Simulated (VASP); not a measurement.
Input:

```xyz
10
Lattice="4.1913 0.0000 0.0000 -2.0956 3.6297 0.0000 0.0000 0.0000 34.7938" Properties=species:S:1:pos:R:3 pbc="T T T"
Bi     0.0000     2.4198    10.3340
Bi     4.1913     0.0000    20.5799
Bi     0.0000     0.0000    14.2139
Bi     2.0956     1.2099    24.4598
Se     4.1913     0.0000     8.7770
Se     2.0956     1.2099    12.2761
Se     0.0000     2.4198    15.7755
Se     2.0956     1.2099    19.0183
Se     0.0000     2.4198    22.5177
Se    -2.0956     3.6297    26.0168
```

The numbers are results of PBE GGA, VASP's PBE PAW potentials (set 64) (plane waves; VASP), not measurements. Numerical set-up: PREC = Normal, 400 eV cut-off, 12×12×1 Γ-centred mesh, Gaussian smearing of 0.050 eV, potentials Bi_d Se.

Problem. What does the run give for the energy per atom (σ→0)?

Solution. 
```json
{
  "energy per atom (σ→0)": "-4.046 eV/atom"
}
```

The absolute energy has meaning only against runs of the same code, potentials and settings.

The cell is a sheet with vacuum, built from Bi2Se3 (tetradymite).
